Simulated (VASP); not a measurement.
The system is Li2SbP.

```
Li Sb P
1.0
     3.17444    0.00000    0.00000
    -1.58722    2.74914    0.00000
     0.00000    0.00000    7.66025
Li Sb P
2 1 1
Direct
  0.00000 0.00000 0.69709
  0.00000 0.00000 0.30291
  0.66667 0.33333 0.00000
  0.66667 0.33333 0.50000
```

The cell was built by a generator and needn't be a form met in nature.

```yaml
Program: VASP 6.6.1
Task: relaxation of cell and atoms
Functional: PBE
Potentials_or_basis: VASP PAW PBE potentials, release 64 (Li_sv, Sb, P)
Cutoff: 600 eV
k_mesh: 10 × 10 × 4
Occupations: gaussian, width 0.05 eV
Spin: no spin polarisation
```

At the start: pressure 6.8 GPa; volume 16.71 Å³/atom.

Q: How do energy, volume and symmetry change on relaxing?

A: Over 15 steps the energy falls by 93.3 meV/atom and the volume is 18.51 Å³/atom (+10.8 %); space group P-6m2 (No. 187, to 0.05 Å).

The path:
```tsv
step	energy change (eV)	largest force (eV/Å)	pressure (GPa)	volume (Å³)
1	0.0000	0.6316	6.83	66.85
2	-0.2344	0.3171	0.74	73.96
3	-0.2491	0.1743	-2.28	79.43
4	-0.2572	0.2191	-1.33	77.46
5	-0.3236	0.1914	-1.31	76.99
6	-0.3270	0.0105	-0.37	75.17
7	-0.3613	0.0843	-1.00	76.23
8	-0.3621	0.0794	-0.99	76.14
9	-0.3625	0.0737	-0.98	76.05
10	-0.3692	0.0952	0.07	74.19
11	-0.3692	0.0964	0.10	74.13
12	-0.3705	0.0788	0.08	74.11
13	-0.3727	0.0255	0.02	74.03
14	-0.3729	0.0094	0.01	74.01
15	-0.3731	0.0032	-0.04	74.04
```

Final structure:
```cif
data_structure
_symmetry_space_group_name_H-M 'P 1'
_symmetry_Int_Tables_number 1
_cell_length_a 3.1407
_cell_length_b 3.1407
_cell_length_c 8.6675
_cell_angle_alpha 90.000
_cell_angle_beta 90.000
_cell_angle_gamma 120.000
_cell_volume 74.04
loop_
_atom_site_label
_atom_site_type_symbol
_atom_site_fract_x
_atom_site_fract_y
_atom_site_fract_z
_atom_site_occupancy
Li1 Li 0.00000 0.00000 0.71372 1
Li2 Li 0.00000 0.00000 0.28628 1
Sb1 Sb 0.66667 0.33333 0.00000 1
P1 P 0.66667 0.33333 0.50000 1
```

Caveat: the cutoff is under 1.25 times the usual one of these potentials, so pressure, stress and relaxed cells hold a basis-set (Pulay) error.

Cost: the PBE cell relaxation behind this (4 atoms in its input) needed 3.9 min on one MPI rank of AMD EPYC 9R45 (Zen 5). The command was `mpirun -np 1 vasp_std > vasp.out`. The host was shared, so the time is rough.
